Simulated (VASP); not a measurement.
The system is LiAlH4.

```
Li Al H
1.0
     3.32230    0.00000    0.00000
     0.00000    3.32230    0.00000
     0.00000    0.00000    5.77483
Li Al H
1 1 4
Direct
  0.50000 0.50000 0.50000
  0.00000 0.00000 0.00000
  0.00000 0.00000 0.69718
  0.50000 0.00000 0.00000
  0.00000 0.50000 0.00000
  0.00000 0.00000 0.30282
```

The cell was built by a generator and needn't be a form met in nature.

* Program: VASP 6.6.1
* Task: relaxation of cell and atoms
* Functional: LDA
* Potentials or basis: VASP PAW LDA potentials, release 64 (Li_sv, Al, H)
* Cutoff: 600 eV
* k mesh: 6 × 6 × 4
* Occupations: fermi-dirac, width 0.05 eV
* Spin: no spin polarisation

At the start: pressure -1.6 GPa; volume 10.62 Å³/atom.

Task: How do energy, volume and symmetry change on relaxing?

Result: Over 7 steps the energy falls by 2.4 meV/atom and the volume is 10.14 Å³/atom (-4.5 %); space group P4/mmm (No. 123, to 0.05 Å).

The path:
| step | energy change (eV) | largest force (eV/Å) | pressure (GPa) | volume (Å³) |
| --- | --- | --- | --- | --- |
| 1 | 0.0000 | 0.0257 | -1.56 | 63.74 |
| 2 | -0.0076 | 0.0658 | -0.94 | 62.79 |
| 3 | -0.0120 | 0.1252 | 0.02 | 61.44 |
| 4 | -0.0135 | 0.0626 | -0.02 | 61.29 |
| 5 | -0.0139 | 0.0027 | -0.06 | 61.15 |
| 6 | -0.0143 | 0.0016 | -0.03 | 61.05 |
| 7 | -0.0146 | 0.0004 | 0.05 | 60.86 |

Final structure:
```
Li Al H
1.0
     3.27611    0.00000    0.00000
     0.00000    3.27611    0.00000
     0.00000    0.00000    5.66995
Li Al H
1 1 4
Cartesian
  1.6381 1.6381 2.8350
  0.0000 3.2761 0.0000
  0.0000 0.0000 3.9269
  1.6381 3.2761 0.0000
  0.0000 1.6381 0.0000
  3.2761 0.0000 1.7430
```

Caveat: the cutoff is under 1.25 times the usual one of these potentials, so pressure, stress and relaxed cells hold a basis-set (Pulay) error.

Run time: the LDA cell relaxation behind this (6 atoms in its input) took 40 s of wall time on one MPI rank of Intel Xeon Platinum 8488C (Sapphire Rapids). The command was `mpirun -np 1 vasp_std > vasp.out`. The host was shared with other jobs.
